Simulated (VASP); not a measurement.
Method: PBE GGA, VASP's PBE PAW potentials (set 64) (plane waves; VASP).

A VASP calculation is set up with these files.

### INCAR
```
SYSTEM = TlBr
PREC = Accurate
ENCUT = 480
EDIFF = 1E-7
NELM = 100
ALGO = Normal
LREAL = .FALSE.
LASPH = .TRUE.
ISMEAR = 0
SIGMA = 0.05
GGA = PE
LMAXMIX = 4
LWAVE = .FALSE.
LCHARG = .FALSE.
ISIF = 3
IBRION = 2
NSW = 40
EDIFFG = -0.01
PSTRESS = 100
```

KPOINTS:
```
K-points
0
gamma
6 6 6
0 0 0
```

POSCAR:
```
TlBr
1.0
  4.0457278653   0.0000000000   0.0000000000
  0.0000000000   4.0457278653   0.0000000000
  0.0000000000   0.0000000000   4.0457278653
Tl Br
1 1
Cart
  0.0000000000   0.0000000000   0.0000000000
  2.0228639326   2.0228639326   2.0228639326
```

POTCAR, in this order: Tl_d Br (PBE.64 set). Program: vasp_std.

Energy and stress use the plane-wave basis of the starting cell. Unless said otherwise, spin-orbit coupling is left out, though it shifts the bands of the heavy elements here.

Q: Estimate the energy per atom (σ→0), volume per atom, band gap (on the k-mesh).

A: 
The energy per atom (σ→0) is -2.590 eV/atom and the band gap (on the k-mesh) is 1.06 eV. The volume per atom is 25.65 Å³/atom.

OSZICAR:
```
...
DAV:   2    -0.526380201261E+01    0.47724E+00   -0.84683E-01   560   0.787E+00    0.156E+00
DAV:   3    -0.518237420544E+01    0.81428E-01   -0.28249E-01   560   0.455E+00    0.125E+00
DAV:   4    -0.518085421939E+01    0.15200E-02   -0.53753E-03   566   0.613E-01    0.217E-01
DAV:   5    -0.518056499366E+01    0.28923E-03   -0.21502E-03   596   0.416E-01    0.473E-02
DAV:   6    -0.518054502049E+01    0.19973E-04   -0.54951E-05   560   0.669E-02    0.170E-02
DAV:   7    -0.518054574778E+01   -0.72729E-06   -0.37081E-06   602   0.191E-02    0.618E-03
DAV:   8    -0.518054578822E+01   -0.40443E-07   -0.34438E-07   558   0.549E-03
   3 F= -.19790093E+01 E0= -.19790093E+01  d E =-.566947E+00
```

The compound is TlBr in the CsCl type structure. This run relaxes it under an external pressure of 10 GPa. Symmetry was kept, so distortions that lower it aren't found.
